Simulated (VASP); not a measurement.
Here is the system:

```
CELL_PARAMETERS angstrom
      4.75466     0.00000     0.00000
      0.00000     4.75466     0.00000
      0.00000     0.00000    28.59262
ATOMIC_POSITIONS crystal
  Sr 0.00000 0.50000 0.32738
  Sr 0.50000 0.00000 0.43961
  Sr 0.00000 0.50000 0.56039
  Sr 0.50000 0.00000 0.67262
  Te 0.00000 0.50000 0.44223
  Te 0.50000 0.00000 0.32106
  Te 0.00000 0.50000 0.67894
  Te 0.50000 0.00000 0.55777
```

Level of theory: PBE GGA, VASP's PBE PAW potentials (set 64) (plane waves; VASP 6.6.1). Run with PREC = Normal, 400 eV cut-off, 4×4×1 Γ-centred mesh, Gaussian smearing of 0.050 eV, potentials Sr_sv Te.

Unless said otherwise, spin-orbit coupling is left out, though it shifts the bands of the heavy elements here.

### Question
What does the run give for the energy per atom (σ→0), band gap (on the k-mesh) with the smallest direct gap where there is one?

### Answer

```
Quantity                                     Result
-----------------------------------  --------------
band gap (on the k-mesh)                    1.89 eV
smallest direct gap (on the k-mesh)         1.89 eV
energy per atom (σ→0)                -4.034 eV/atom
```

The cell is a thin slab with vacuum, built from SrTe (rock salt): (100) face.
